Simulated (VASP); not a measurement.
# Zr2CrN2 (Cmmm) in VASP: notebook

One crystal, Zr2CrN2, is run at these levels: PBE; tasks: relaxation of cell and atoms.

All numbers are computed with VASP 6.6.1; they aren't measurements. Logs are shortened: lines on timing, memory, paths and dates and some standing lists are left out, and cuts for length are marked.

## 1. The crystal as given

The structure is orthorhombic, space group Cmmm (No. 65). The conventional cell has a = 5.146 Å, b = 6.966 Å, c = 4.426 Å, α = 90.00°, β = 90.00°, γ = 90.00°. Around Zr (site symmetry m2m) lie 2 N at 1.68 Å. Around Cr (site symmetry mmm) lie 2 N at 1.42 Å. N (site symmetry mm2) is surrounded by 1 Cr at 1.42 Å and 1 N at 1.60 Å.

The cell was built by a generator and needn't be a form met in nature.

## 2. Relaxation of cell and atoms, PBE, collinear spin, ferromagnetic start

File INCAR:

```
SYSTEM = Zr2CrN2
PREC = Normal ; ENCUT = 520
EDIFF = 1E-4 ; ISMEAR = 0
SIGMA = 0.15 ; LREAL = .False.
LASPH = .True. ; NELM = 60
ALGO = Fast ; ISIF = 3
LWAVE = .False. ; LCHARG = .False.
ISPIN = 2 ; MAGMOM = 0 0 3 0 0
LORBIT = 11 ; LMAXMIX = 4
GGA = PE ; IBRION = 2
NSW = 24 ; EDIFFG = -0.08
```

File KPOINTS:

```
regular mesh
0
Gamma
  4 4 3
  0 0 0
```

File POSCAR:

```
Zr2CrN2
1.0
    2.5729752600     -3.4830364100      0.0000000000
    2.5729752600      3.4830364100      0.0000000000
    0.0000000000      0.0000000000      4.4261715400
Zr Cr N
2 1 2
Direct
    0.7125569400      0.2874430600      0.0000000000
    0.2874430600      0.7125569400      0.0000000000
    0.5000000000      0.5000000000      0.5000000000
    0.5000000000      0.5000000000      0.1802228200
    0.5000000000      0.5000000000      0.8197771800
```

Potentials or basis: VASP PAW PBE potentials, release 64 (Zr_sv, Cr_pv, N).

Launch:

```console
$ cat potpaw_PBE.64/Zr_sv/POTCAR potpaw_PBE.64/Cr_pv/POTCAR potpaw_PBE.64/N/POTCAR > POTCAR
$ mpirun -np 1 vasp_std > vasp.out
```

OUTCAR:

```text
SYSTEM = Zr2CrN2
   PREC = Normal
   ENCUT = 520
   EDIFF = 1E-4
   ISMEAR = 0
   LREAL = .False.
   LASPH = .True.
   NELM = 60
   ISIF = 3
   ISPIN = 2
   LORBIT = 11
   GGA = PE
   IBRION = 2
   NSW = 24
   EDIFFG = -0.08

 ion  position               nearest neighbor table
   1  0.713  0.287  0.000-   4 1.68   5 1.68   2 2.63   2 2.63   3 2.66   3 2.66   2 2.96
   2  0.287  0.713  0.000-   4 1.68   5 1.68   1 2.63   1 2.63   3 2.66   3 2.66   1 2.96
   3  0.500  0.500  0.500-   4 1.42   5 1.42   1 2.66   2 2.66   1 2.66   2 2.66
   4  0.500  0.500  0.180-   3 1.42   5 1.60   1 1.68   2 1.68
   5  0.500  0.500  0.820-   3 1.42   4 1.60   1 1.68   2 1.68

  LATTYP: Found a base centered orthorhombic cell.
 ALAT       =     5.1459505200
 B/A-ratio  =     1.3536999225
 C/A-ratio  =     0.8601271083

  Lattice vectors:

 A1 = (   2.5729752600,  -3.4830364100,   0.0000000000)
 A2 = (   2.5729752600,   3.4830364100,   0.0000000000)
 A3 = (   0.0000000000,   0.0000000000,   4.4261715400)

Analysis of symmetry for initial positions (statically):
=====================================================================
 Subroutine PRICEL returns:
 Original cell was already a primitive cell.

 Routine SETGRP: Setting up the symmetry group for a
 base centered orthorhombic supercell.

 Subroutine GETGRP returns: Found  8 space group operations
 (whereof  8 operations were pure point group operations)
 out of a pool of  8 trial point group operations.

The static configuration has the point symmetry D_2h.

Analysis of symmetry for dynamics (positions and initial velocities):
=====================================================================
 Subroutine PRICEL returns:
 Original cell was already a primitive cell.

 Routine SETGRP: Setting up the symmetry group for a
 base centered orthorhombic supercell.

 Subroutine GETGRP returns: Found  8 space group operations
 (whereof  8 operations were pure point group operations)
 out of a pool of  8 trial point group operations.

The dynamic configuration has the point symmetry D_2h.

Analysis of structural, dynamic, and magnetic symmetry:
[... 156 lines left out ...]
  ---------------------------------------------------
  free energy    TOTEN  =       -22.43395285 eV

  energy without entropy =      -22.39457039  energy(sigma->0) =      -22.41426162

------------------------ aborting loop because EDIFF is reached ----------------------------------------

  FORCE on cell =-STRESS in cart. coord.  units (eV):
  Direction    XX          YY          ZZ          XY          YZ          ZX
  --------------------------------------------------------------------------------------
  -------------------------------------------------------------------------------------
  Total       10.6728295     74.3148718     97.7820207      0.0000000      0.0000000      0.0000000
  in kB      215.5451692   1500.8401997   1974.7754910      0.0000000      0.0000000      0.0000000
  external PRESSURE =    1230.3869533 kB  Pullay stress =       0.0000000 kB
[... 937 lines left out ...]
     28       1.9998      0.00000
     29       7.8425      0.00000

------------------------ aborting loop EDIFF was not reached (unconverged)  ----------------------------

  FORCE on cell =-STRESS in cart. coord.  units (eV):
  Direction    XX          YY          ZZ          XY          YZ          ZX
  --------------------------------------------------------------------------------------
  -------------------------------------------------------------------------------------
  Total      -21.2390765    -73.3592281   -112.4505392      0.0000000      0.0000000      0.0000000
  in kB     -116.5402979   -402.5272140   -617.0239716      0.0000000      0.0000000      0.0000000
  external PRESSURE =    -378.6971612 kB  Pullay stress =       0.0000000 kB
[... 28 lines left out ...]
 number of electron      46.0000053 magnetization       0.0903468

 number of electron      46.0000065 magnetization      -1.9722889

------------------------ aborting loop EDIFF was not reached (unconverged)  ----------------------------

  FORCE on cell =-STRESS in cart. coord.  units (eV):
  Direction    XX          YY          ZZ          XY          YZ          ZX
  --------------------------------------------------------------------------------------
  -------------------------------------------------------------------------------------
  Total       -9.3499414    -16.8119878    -19.2815902     -0.0000000      0.0000000      0.0000000
  in kB     -103.1045103   -185.3906564   -212.6236767     -0.0000000      0.0000000      0.0000000
  external PRESSURE =    -167.0396145 kB  Pullay stress =       0.0000000 kB
[... 1839 lines left out ...]
     28       8.6880      0.00000
     29       9.8264      0.00000

[... ionic steps 4 to 16 ...]

--------------------------------------- Ionic step       17  -------------------------------------------

 number of electron      45.9999969 magnetization      -1.5741563

------------------------ aborting loop because EDIFF is reached ----------------------------------------
[... 73 lines left out ...]
--------------------------------------- Ionic step       19  -------------------------------------------

 number of electron      45.9999992 magnetization      -1.6033689

 Free energy of the ion-electron system (eV)
  ---------------------------------------------------
  ext. energy  EPLUGINS =         0.00000000
  ---------------------------------------------------
  free energy    TOTEN  =       -39.37709637 eV

  energy without entropy =      -39.34367926  energy(sigma->0) =      -39.36038781

 E-fermi :   6.0747     XC(G=0):  -9.8752

 val. band max:        6.0399805198   @ k =   0.5000   0.2500   0.0000
 cond. band min:       6.0935265216   @ k =  -0.2500   0.2500   0.3333
 fundamental gap:      0.0535460019
 Fermi energy:         6.0746951022
[... 931 lines left out ...]
  FREE ENERGIE OF THE ION-ELECTRON SYSTEM (eV)
  ---------------------------------------------------
  free  energy   TOTEN  =       -39.3770963697 eV

  energy  without entropy=      -39.3436792584  energy(sigma->0) =      -39.36038781

 reached required accuracy - stopping structural energy minimisation

 total charge

# of ion       s       p       d       tot
------------------------------------------
    1        2.186   5.932   1.850   9.968
    2        2.186   5.932   1.850   9.968
    3        0.293   6.294   4.257  10.844
    4        1.274   2.539   0.000   3.813
    5        1.274   2.539   0.000   3.813
--------------------------------------------------
tot          7.213  23.236   7.956  38.405

 magnetization (x)

# of ion       s       p       d       tot
------------------------------------------
    1        0.028   0.017   0.227   0.272
    2        0.028   0.017   0.227   0.272
    3       -0.039  -0.021  -2.680  -2.740
    4        0.014   0.088   0.000   0.102
    5        0.014   0.088   0.000   0.102
--------------------------------------------------
tot          0.046   0.189  -2.226  -1.991
```

OSZICAR:

```text
N       E                     dE             d eps       ncg     rms          rms(c)
DAV:   1     0.614151699377E+03    0.61415E+03   -0.25692E+04  1632   0.163E+03
DAV:   2     0.217145150200E+02   -0.59244E+03   -0.57528E+03  1912   0.504E+02
DAV:   3    -0.319358763798E+02   -0.53650E+02   -0.51650E+02  2516   0.146E+02
[... 367 lines left out ...]
RMM:   9    -0.393770007542E+02   -0.41928E-04   -0.49688E-04  1227   0.724E-02
  18 F= -.39377001E+02 E0= -.39360340E+02  d E =-.254539E-01  mag=    -1.6047
       N       E                     dE             d eps       ncg     rms          rms(c)
DAV:   1    -0.393770762839E+02   -0.11746E-03   -0.22349E-03  2039   0.288E-01    0.479E-02
RMM:   2    -0.393770963697E+02   -0.20086E-04   -0.36284E-04  1186   0.102E-01
  19 F= -.39377096E+02 E0= -.39360388E+02  d E =-.255495E-01  mag=    -1.6035
```

CONTCAR:

```text
Zr2CrN2
   1.00000000000000
     2.6368010931132981   -3.8150484724397753    0.0000000000000000
     2.6368010931132981    3.8150484724397753    0.0000000000000000
     0.0000000000000000    0.0000000000000000    4.8752598245120069
  Zr              Cr              N
     2     1     2
Direct
     0.7855012785306886    0.2144987214693115    0.0000000000000000
     0.2144987214693115    0.7855012785306886    0.0000000000000000
     0.5000000000000000    0.5000000000000000    0.5000000000000000
     0.5000000000000000    0.5000000000000000    0.1332304003361944
     0.5000000000000000    0.5000000000000000    0.8667695996638057

  0.00000000E+00  0.00000000E+00  0.00000000E+00
  0.00000000E+00  0.00000000E+00  0.00000000E+00
  0.00000000E+00  0.00000000E+00  0.00000000E+00
  0.00000000E+00  0.00000000E+00  0.00000000E+00
  0.00000000E+00  0.00000000E+00  0.00000000E+00
```

Run time: 7.8 min. Hardware: 1 thread of Intel Xeon 6975P-C (Granite Rapids), shared host; peak memory 0.2 GiB.

What came out:

- Free energy: -39.3771 eV
- Relaxed volume: 19.62 Å³/atom
- Relaxed cell: a = 4.638 Å, b = 4.638 Å, c = 4.875 Å, α = 90.00°, β = 90.00°, γ = 110.70°
- Space group after relaxing (to 0.05 Å): Cmmm (No. 65)
- Energy gained by relaxing: 3388.6 meV/atom
- Ionic steps: 19
- Pressure after relaxing: 0.1 GPa
- Largest force after relaxing: 0.047 eV/Å
- Band gap on the k mesh: none (metal or under the smearing width)
- Net moment: -1.60 μB per cell
- Site moments: Zr +0.27; Cr -2.74; N +0.10 μB
- Valence electrons inside the program's atomic spheres: Zr 9.97; Cr 10.84; N 3.81

Forces on the atoms (eV/Å):
```
Zr   0.000  0.032  0.000
Zr   0.000 -0.032  0.000
Cr   0.000  0.000  0.000
N    0.000  0.000 -0.047
N    0.000  0.000  0.047
```

Stress tensor (GPa, compression positive):
```
0.15 0.00 0.00
0.00 0.28 0.00
0.00 0.00 0.02
```

The path:
```tsv
step	energy change (eV)	largest force (eV/Å)	pressure (GPa)	volume (Å³)
1	0.0000	24.2233	123.04	79.33
2	18.9352	3.5838	-37.87	291.99
3	-9.7329	1.4627	-16.70	145.29
4	-11.5820	1.9997	-17.98	135.00
5	-15.3441	5.6099	-7.25	105.13
6	-15.4081	8.2139	9.97	92.87
7	-15.7307	6.4839	-1.65	99.90
8	-15.7662	6.7030	-0.65	98.96
9	-14.4476	24.4695	10.90	101.43
10	-16.4963	4.5622	-2.62	99.51
11	-16.7337	2.9163	-2.83	99.80
12	-16.8491	0.3159	-2.20	100.24
13	-16.8522	0.3083	-2.57	100.17
14	-16.8522	0.1002	-2.56	100.19
15	-16.8717	2.6824	3.48	96.84
16	-16.9176	1.2227	0.79	98.30
17	-16.8923	1.8240	1.35	97.79
18	-16.9430	0.0289	0.73	98.09
19	-16.9431	0.0474	0.15	98.09
```

Final structure:
```yaml
crystal:
  lattice:
    - [2.63680, -3.81505, 0.00000]
    - [2.63680, 3.81505, 0.00000]
    - [0.00000, 0.00000, 4.87526]
  atoms:
    - { symbol: Zr, position: [0.78550, 0.21450, 0.00000] }
    - { symbol: Zr, position: [0.21450, 0.78550, 0.00000] }
    - { symbol: Cr, position: [0.50000, 0.50000, 0.50000] }
    - { symbol: N, position: [0.50000, 0.50000, 0.13323] }
    - { symbol: N, position: [0.50000, 0.50000, 0.86677] }
```

Levels at points of the mesh, in eV from the Fermi level:
Spin up:
```
           k point  band 20  band 21  band 22  band 23  band 24  band 25
(0.00, 0.00, 0.00)    -1.81    -1.11    -0.91     0.67     0.84     0.88
(0.50, 0.00, 0.00)    -1.29    -1.10    -0.08     0.45     0.71     0.90
(0.50, 0.50, 0.00)    -1.62    -1.25    -0.63     0.11     0.22     0.53
```
Spin down:
| k point | band 21 | band 22 | band 23 | band 24 | band 25 | band 26 | band 27 | band 28 |
| --- | --- | --- | --- | --- | --- | --- | --- | --- |
| (0.00, 0.00, 0.00) | -1.44 | -1.25 | -0.94 | 0.57 | 0.73 | 1.06 | 1.38 | 1.57 |
| (0.50, 0.00, 0.00) | -1.24 | -1.10 | -0.38 | 0.48 | 0.60 | 0.64 | 1.01 | 1.49 |
| (0.50, 0.50, 0.00) | -1.30 | -1.10 | -0.95 | -0.43 | -0.05 | 0.77 | 0.95 | 0.98 |

Caveat: the k mesh is coarse (spacing up to 0.47 Å⁻¹), so the values aren't converged; the volume moved by over 15 % at a fixed basis, so the end points are rough; a cell with one magnetic atom can't hold antiferromagnetic order, which such compounds often take; the relaxation stopped at a loose force limit of 0.08 eV/Å, so its end isn't a converged minimum. With open d or f shells a metallic result of PBE can be an artefact of self-interaction; +U or a hybrid may open a gap.

## 3. Relaxation of cell and atoms, PBE, collinear spin, ferromagnetic start

This run uses another cell than the first one, of 12.53 Å³/atom, 0.789 times its volume.

INCAR is that of step 2.

File KPOINTS:

```
regular mesh
0
Gamma
  5 5 5
  0 0 0
```

File POSCAR:

```
Zr2CrN2
1.0
   -1.8683408300      1.8683408300      4.4854754700
    1.8683408300     -1.8683408300      4.4854754700
    1.8683408300      1.8683408300     -4.4854754700
Zr Cr N
2 1 2
Direct
    0.3878470400      0.3878470400      0.0000000000
    0.6121529600      0.6121529600      0.0000000000
    0.0000000000      0.0000000000      0.0000000000
    0.2500000000      0.7500000000      0.5000000000
    0.7500000000      0.2500000000      0.5000000000
```

Potentials or basis: VASP PAW PBE potentials, release 64 (Zr_sv, Cr_pv, N).

Launch:

```console
$ cat potpaw_PBE.64/Zr_sv/POTCAR potpaw_PBE.64/Cr_pv/POTCAR potpaw_PBE.64/N/POTCAR > POTCAR
$ mpirun -np 1 vasp_std > vasp.out
```

Run time: 18 min. Hardware: 1 thread of Intel Xeon 6975P-C (Granite Rapids), shared host; peak memory 0.24 GiB.

Results (log left out):

```yaml
Free_energy: -46.5966 eV
Relaxed_volume: 16.04 Å³/atom
Relaxed_cell: a = 5.921 Å, b = 5.921 Å, c = 5.921 Å, α = 141.39°, β = 141.39°, γ = 55.75°
Space_group_after_relaxing_to_0.05_Å: I4/mmm (No. 139)
Energy_gained_by_relaxing: 1580.5 meV/atom
Ionic_steps: 21
Pressure_after_relaxing: 0.2 GPa
Largest_force_after_relaxing: 0.011 eV/Å
Band_gap_on_the_k_mesh: none (metal or under the smearing width)
Net_moment: 4.70 μB per cell
Site_moments: Zr -0.01; Cr +4.01; N +0.06 μB
Valence_electrons_inside_the_program's_atomic_spheres: Zr 9.82; Cr 10.49; N 3.75
```

Forces in eV/Å, atoms in the order of the input:
```
Zr   0.000  0.000 -0.011
Zr   0.000  0.000  0.011
Cr   0.000  0.000  0.000
N    0.000  0.000  0.000
N    0.000  0.000  0.000
```

Stress tensor (GPa, compression positive):
```
0.08 0.00 0.00
0.00 0.08 0.00
0.00 0.00 0.55
```

Step by step:
| step | energy change (eV) | largest force (eV/Å) | pressure (GPa) | volume (Å³) |
| --- | --- | --- | --- | --- |
| 1 | 0.0000 | 17.8241 | 29.53 | 62.63 |
| 2 | -5.2606 | 4.2385 | 23.46 | 85.34 |
| 3 | -7.3822 | 1.5709 | 17.58 | 73.55 |
| 4 | -5.3407 | 1.9948 | 110.51 | 91.75 |
| 5 | 9.4277 | 3.2151 | -31.04 | 163.85 |
| 6 | 4.2597 | 3.3560 | -22.87 | 136.27 |
| 7 | -4.8762 | 2.6217 | -26.36 | 106.27 |
| 8 | -6.2046 | 2.2952 | -23.03 | 98.83 |
| 9 | -6.7069 | 2.0161 | -20.48 | 95.25 |
| 10 | -6.9302 | 1.8638 | -18.90 | 93.49 |
| 11 | -7.0345 | 1.7800 | -18.33 | 92.62 |
| 12 | -7.0847 | 1.7368 | -17.53 | 92.19 |
| 13 | -7.7422 | 1.5753 | 9.66 | 77.01 |
| 14 | -7.8882 | 0.4098 | -0.26 | 81.03 |
| 15 | -7.8880 | 0.3509 | -0.78 | 81.24 |
| 16 | -7.8960 | 0.1944 | -0.50 | 80.95 |
| 17 | -7.9014 | 0.0684 | -0.73 | 80.48 |
| 18 | -7.9014 | 0.1249 | -0.52 | 80.41 |
| 19 | -7.9015 | 0.0601 | -0.72 | 80.44 |
| 20 | -7.9014 | 0.1096 | -0.15 | 80.42 |
| 21 | -7.9024 | 0.0113 | 0.24 | 80.21 |

Final structure:
```
Zr Cr N
1.0
    -1.95737    1.95737    5.23356
     1.95737   -1.95737    5.23356
     1.95737    1.95737   -5.23356
Zr Cr N
2 1 2
Direct
  0.33300 0.33300 0.00000
  0.66700 0.66700 0.00000
  0.00000 0.00000 0.00000
  0.25000 0.75000 0.50000
  0.75000 0.25000 0.50000
```

Levels at points of the mesh, in eV from the Fermi level:
Spin up:
```csv
k point,band 23,band 24,band 25,band 26,band 27,band 28
"(0.00, 0.00, 0.00)",-1.10,-1.10,-1.09,0.83,2.45,2.87
```
Spin down:
```tsv
k point	band 17	band 18	band 19	band 20	band 21	band 22	band 23	band 24
(0.00, 0.00, 0.00)	-4.38	-3.10	-2.42	-2.42	0.22	1.88	2.14	2.26
```

Caveat: the k mesh is coarse (spacing up to 0.48 Å⁻¹), so the values aren't converged; the volume moved by over 15 % at a fixed basis, so the end points are rough; a cell with one magnetic atom can't hold antiferromagnetic order, which such compounds often take; the relaxation stopped at a loose force limit of 0.08 eV/Å, so its end isn't a converged minimum. With open d or f shells a metallic result of PBE can be an artefact of self-interaction; +U or a hybrid may open a gap.

(Continued in part 2 of 2.)
